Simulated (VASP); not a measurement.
Data:

```
CrSb
1.0
    3.16524     0.00000     0.00000
    0.00000     3.16524     0.00000
    0.00000     0.00000     3.16524
Cr Sb
1 1
Direct
  0.00000   0.00000   0.00000
  0.50000   0.50000   0.50000
```

Method: PBEsol GGA, VASP's PBE PAW potentials (set 64) (plane waves; VASP 6.6.1). Run with 400 eV cut-off, Gaussian smearing of 0.050 eV, potentials Cr_pv Sb.

Q: Give the energies of bands 4 to 11 at the high-symmetry points, in eV from the Fermi level.

A: 
```
band       Γ       X      M      R
----  ------  ------  -----  -----
4     -13.60  -10.93  -9.20  -5.70
5      -1.89   -7.65  -5.05  -5.07
6      -1.89   -1.45  -5.05  -5.07
7       0.45   -1.43  -2.13  -5.07
8       0.45   -1.43  -0.27   1.21
9       0.45    0.46  -0.27   1.21
10      1.37    1.24   1.16   2.15
11      1.37    6.41   1.75   2.15
```

It has no gap at this level: it comes out as a metal or semimetal.

The structure was generated: CrSb was put into the CsCl type type (Pm-3m), which need not be its known phase. It was relaxed first, which changed the volume by -33 %. The run is not spin-polarised, so no magnetic state was tried. The electron count is odd and the run is not spin-polarised, which forces a metal.
